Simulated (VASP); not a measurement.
# PaNiC2 (Amm2) in VASP: single point with PBEsol

Aim: the single point of PaNiC2 with PBEsol.

Program: VASP 6.6.1. These are calculated values, not measurements. Logs are shortened: lines on timing, memory, paths and dates and some standing lists are left out, and cuts for length are marked.

## 1. Starting point

It takes space group Amm2 (No. 38, orthorhombic). The conventional cell has a = 3.869 Å, b = 4.545 Å, c = 6.153 Å, α = 90.00°, β = 90.00°, γ = 90.00°. Pa (site symmetry mm2) is surrounded by 8 C at 2.73 to 2.80 Å and 6 Ni at 3.06 to 3.07 Å. Ni (site symmetry mm2) is surrounded by 4 C at 1.91 to 2.11 Å. C (site symmetry m) is surrounded by 1 C at 1.41 Å.

The cell comes from a database or a generator and needn't be the stable form of this composition.

## 2. Single point, PBEsol, collinear spin, typed start

File INCAR:

```
PREC = Accurate ; ENCUT = 520
EDIFF = 1E-6 ; ISMEAR = 0
SIGMA = 0.05 ; LREAL = F
LASPH = T ; NELM = 150
ALGO = Fast ; ISIF = 2
LWAVE = F ; LCHARG = T
ISPIN = 2 ; MAGMOM = 2 0.8 0 0
LORBIT = 11 ; LMAXMIX = 6
GGA = PS ; LELF = T
LVHAR = T ; NBANDS = 28
```

File KPOINTS:

```
regular mesh
0
Gamma
  6 6 6
```

File POSCAR:

```
PaNiC2
1.0
    3.8690547183      0.0000000000      0.0000000000
    0.0000000000      2.2725080100      3.0762729257
    0.0000000000     -2.2725080100      3.0762729257
Pa Ni C
1 1 2
Direct
    0.0000000000      0.0000000000      0.0000000000
    0.5000000000      0.3856000000      0.3856000000
    0.5000000000      0.5536000000      0.8636000000
    0.5000000000      0.8636000000      0.5536000000
```

Potentials or basis: VASP PAW PBE potentials, release 64 (Pa, Ni, C).

Launch:

```
cat potpaw_PBE.64/Pa/POTCAR potpaw_PBE.64/Ni/POTCAR potpaw_PBE.64/C/POTCAR > POTCAR
mpirun -np 1 vasp_std > vasp.out
```

OUTCAR:

```text
PREC = Accurate
   ENCUT = 520
   EDIFF = 1E-6
   ISMEAR = 0
   LREAL = F
   LASPH = T
   NELM = 150
   ISIF = 2
   ISPIN = 2
   LORBIT = 11
   GGA = PS

 ion  position               nearest neighbor table
   1  0.000  0.000  0.000-   3 2.73   4 2.73   3 2.73   4 2.73   3 2.80   4 2.80   3 2.80   4 2.80
                             2 3.06   2 3.06   2 3.07   2 3.07   2 3.07   2 3.07
   2  0.500  0.386  0.386-   3 1.91   4 1.91   3 2.11   4 2.11   1 3.06   1 3.06   1 3.07   1 3.07
                             1 3.07   1 3.07
   3  0.500  0.554  0.864-   4 1.41   2 1.91   2 2.11   1 2.73   1 2.73   1 2.80   1 2.80
   4  0.500  0.864  0.554-   3 1.41   2 1.91   2 2.11   1 2.73   1 2.73   1 2.80   1 2.80

  LATTYP: Found a base centered orthorhombic cell.
 ALAT       =     4.5450160200
 B/A-ratio  =     1.3536906854
 C/A-ratio  =     0.8512741652

  Lattice vectors:

 A1 = (   0.0000000000,   2.2725080100,  -3.0762729257)
 A2 = (   0.0000000000,   2.2725080100,   3.0762729257)
 A3 = (   3.8690547183,   0.0000000000,   0.0000000000)

Analysis of symmetry for initial positions (statically):
=====================================================================
 Subroutine PRICEL returns:
 Original cell was already a primitive cell.

 Routine SETGRP: Setting up the symmetry group for a
 base centered orthorhombic supercell.

 Subroutine GETGRP returns: Found  4 space group operations
 (whereof  4 operations were pure point group operations)
 out of a pool of  8 trial point group operations.

The static configuration has the point symmetry C_2v.

Analysis of symmetry for dynamics (positions and initial velocities):
=====================================================================
 Subroutine PRICEL returns:
 Original cell was already a primitive cell.

 Routine SETGRP: Setting up the symmetry group for a
 base centered orthorhombic supercell.

 Subroutine GETGRP returns: Found  4 space group operations
 (whereof  4 operations were pure point group operations)
 out of a pool of  8 trial point group operations.

The dynamic configuration has the point symmetry C_2v.

Analysis of structural, dynamic, and magnetic symmetry:
=====================================================================
 Subroutine PRICEL returns:
 Original cell was already a primitive cell.

 Routine SETGRP: Setting up the symmetry group for a
 base centered orthorhombic supercell.

 Subroutine GETGRP returns: Found  4 space group operations
 (whereof  4 operations were pure point group operations)
 out of a pool of  8 trial point group operations.

The overall configuration has the point symmetry C_2v.

[... 136 lines left out ...]
  energy-cutoff  :      520.00
  volume of cell :       54.10
 maximum number of plane-waves:      1488
 NGX is ok and might be reduce to    30
   NGX = 15   NGY = 15   NGZ = 15

 number of electron      31.0000001 magnetization       0.0041358

 Free energy of the ion-electron system (eV)
  ---------------------------------------------------
  ext. energy  EPLUGINS =         0.00000000
  ---------------------------------------------------
  free energy    TOTEN  =       -35.95422613 eV

  energy without entropy =      -35.94591031  energy(sigma->0) =      -35.95006822

 E-fermi :   9.8174     XC(G=0): -12.0798

 val. band max:        9.8174090404   @ k =   0.1667  -0.1667   0.1667
 cond. band min:       9.8185092111   @ k =   0.0000  -0.3333   0.1667
 fundamental gap:      0.0011001707
 Fermi energy:         9.8174216571

 spin component 1

 k-point     1 :       0.0000    0.0000    0.0000
  band No.  band energies     occupation
      1     -32.6561      1.00000
      2      -9.0030      1.00000
      3      -8.8156      1.00000
      4      -8.7572      1.00000
      5      -5.5584      1.00000
      6       1.5219      1.00000
[... 709 lines left out ...]
     26      15.6193      0.00000
     27      16.2552      0.00000

 [... further k-points ...]

 spin component 2

 k-point     1 :       0.0000    0.0000    0.0000
  band No.  band energies     occupation
      1     -32.6547      1.00000
      2      -9.0019      1.00000
      3      -8.8147      1.00000
      4      -8.7560      1.00000
      5      -5.5582      1.00000
      6       1.5224      1.00000
[... 709 lines left out ...]
     26      15.6200      0.00000
     27      16.2762      0.00000

 [... further k-points ...]

 [bands above 27 left out]

------------------------ aborting loop because EDIFF is reached ----------------------------------------

  FORCE on cell =-STRESS in cart. coord.  units (eV):
  Direction    XX          YY          ZZ          XY          YZ          ZX
  --------------------------------------------------------------------------------------
  -------------------------------------------------------------------------------------
  Total       -6.5136997     -4.9267243     -6.6204227      0.0000000      0.0000000      0.0000000
  in kB     -192.9181810   -145.9162609   -196.0790279      0.0000000      0.0000000      0.0000000
  external PRESSURE =    -178.3044900 kB  Pullay stress =       0.0000000 kB

 VOLUME and BASIS-vectors are now :
 -----------------------------------------------------------------------------
  energy-cutoff  :      520.00
  volume of cell :       54.10
      direct lattice vectors                 reciprocal lattice vectors
     3.869054718  0.000000000  0.000000000     0.258461064  0.000000000  0.000000000
     0.000000000  2.272508010  3.076272926     0.000000000  0.220021227  0.162534343
     0.000000000 -2.272508010  3.076272926     0.000000000 -0.220021227  0.162534343

 POSITION                                       TOTAL-FORCE (eV/Angst)
 -----------------------------------------------------------------------------------
      0.00000      0.00000      0.00000         0.000000      0.000000     -0.086244
      1.93453      0.00000      2.37242         0.000000      0.000000      1.046383
      1.93453     -0.70448      4.35969         0.000000     -0.386820     -0.480070
      1.93453      0.70448      4.35969         0.000000      0.386820     -0.480070
 -----------------------------------------------------------------------------------
    total drift:                                0.000000      0.000001     -0.003239

  FREE ENERGIE OF THE ION-ELECTRON SYSTEM (eV)
  ---------------------------------------------------
  free  energy   TOTEN  =       -35.9542261301 eV

  energy  without entropy=      -35.9459103070  energy(sigma->0) =      -35.95006822

 total charge

# of ion       s       p       d       f       tot
--------------------------------------------------
    1        2.134   5.926   1.164   1.257  10.481
    2        0.511   0.697   8.388   0.000   9.595
    3        0.857   1.535   0.000   0.000   2.392
    4        0.857   1.535   0.000   0.000   2.392
--------------------------------------------------
tot          4.359   9.693   9.552   1.257  24.861

 magnetization (x)

# of ion       s       p       d       f       tot
--------------------------------------------------
    1        0.000   0.000   0.000   0.002   0.002
    2       -0.000   0.000   0.001   0.000   0.001
    3        0.000   0.000   0.000   0.000   0.000
    4        0.000   0.000   0.000   0.000   0.000
--------------------------------------------------
tot          0.000   0.000   0.001   0.002   0.004
```

OSZICAR:

```text
N       E                     dE             d eps       ncg     rms          rms(c)
DAV:   1     0.255277185846E+03    0.25528E+03   -0.12810E+04  5824   0.124E+03
DAV:   2    -0.658698069760E+01   -0.26186E+03   -0.23712E+03  5928   0.292E+02
DAV:   3    -0.396336383298E+02   -0.33047E+02   -0.30751E+02  6592   0.111E+02
[... 37 lines left out ...]
RMM:  41    -0.359542214719E+02   -0.16811E-05   -0.16364E-05  3722   0.481E-03    0.790E-04
RMM:  42    -0.359542228742E+02   -0.14023E-05   -0.13580E-05  3459   0.420E-03    0.872E-04
RMM:  43    -0.359542241256E+02   -0.12514E-05   -0.12196E-05  3214   0.373E-03    0.942E-04
RMM:  44    -0.359542251890E+02   -0.10634E-05   -0.10226E-05  3983   0.388E-03    0.937E-04
RMM:  45    -0.359542261301E+02   -0.94111E-06   -0.91499E-06  3701   0.355E-03
   1 F= -.35954226E+02 E0= -.35950068E+02  d E =-.831582E-02  mag=     0.0039
```

stdout:

```text
POSCAR found type information on POSCAR PaNiC
 POSCAR found :  3 types and       4 ions
 scaLAPACK will be used
 -----------------------------------------------------------------------------
|                                                                             |
|                                                                             |
[... 18 lines left out ...]
WARNING in EDDRMM: call to ZHEGV failed, returncode =   8  4     11
WARNING in EDDRMM: call to ZHEGV failed, returncode =   8  4      6
WARNING in EDDRMM: call to ZHEGV failed, returncode =   8  4      7
WARNING in EDDRMM: call to ZHEGV failed, returncode =   6  3     24
WARNING in EDDRMM: call to ZHEGV failed, returncode =   6  3      5
WARNING in EDDRMM: call to ZHEGV failed, returncode =   6  3      7
WARNING in EDDRMM: call to ZHEGV failed, returncode =   6  3     25
WARNING in EDDRMM: call to ZHEGV failed, returncode =   6  3      8
```

It took 13 min on 1 thread of Intel Xeon Platinum 8488C (Sapphire Rapids), shared host; peak memory 0.3 GiB.

What came out:

```
Free energy                                           : -35.9542 eV
Pressure                                              : -17.8 GPa
Largest force                                         : 1.046 eV/Å
Band gap on the k mesh                                : none (metal or under the smearing width)
Net moment                                            : 0.00 μB per cell
Valence electrons inside the program's atomic spheres : Pa 10.48; Ni 9.60; C 2.39
```

Forces on the atoms (eV/Å):
```
Pa   0.000  0.000 -0.086
Ni   0.000  0.000  1.046
C    0.000 -0.387 -0.480
C    0.000  0.387 -0.480
```

Levels at points of the mesh, in eV from the Fermi level:
Spin up:
```tsv
k point	band 13	band 14	band 15	band 16	band 17	band 18
(0.00, 0.00, 0.00)	-2.26	-1.21	-0.38	-0.33	-0.26	0.43
(0.50, 0.00, 0.00)	-2.04	-1.16	-0.88	-0.40	-0.20	0.29
(0.00, 0.50, 0.00)	-2.20	-1.67	-0.39	-0.24	0.33	0.52
(0.50, 0.50, 0.00)	-1.98	-1.63	-1.09	0.18	0.18	0.56
(0.00, 0.50, 0.50)	-2.30	-1.41	0.26	0.36	0.45	0.69
(0.50, 0.50, 0.50)	-2.06	-1.79	-0.75	0.10	0.38	0.51
```
Spin down:
```csv
k point,band 11,band 12,band 13,band 14,band 15,band 16,band 17,band 18,band 19,band 20
"(0.00, 0.00, 0.00)",-2.95,-2.46,-2.26,-1.21,-0.37,-0.33,-0.26,0.43,0.77,0.98
"(0.50, 0.00, 0.00)",-3.03,-2.62,-2.04,-1.16,-0.88,-0.40,-0.20,0.29,0.84,0.85
"(0.00, 0.50, 0.00)",-2.77,-2.76,-2.20,-1.67,-0.39,-0.24,0.33,0.52,0.87,0.89
"(0.50, 0.50, 0.00)",-2.65,-2.12,-1.98,-1.63,-1.09,0.18,0.19,0.56,0.59,0.88
"(0.00, 0.50, 0.50)",-3.23,-3.22,-2.30,-1.41,0.26,0.36,0.45,0.70,0.96,1.05
"(0.50, 0.50, 0.50)",-2.86,-2.27,-2.06,-1.79,-0.75,0.10,0.38,0.51,0.53,0.78
```

Caveat: the starting moments collapsed, and a magnetic state may lie lower; so large a pressure means that the cell lies far from this level's equilibrium, or that cutoff or potentials fall short; the potentials were made for another functional, which shifts forces and pressure; spin-orbit coupling is left out, which moves the levels of the heavy elements.
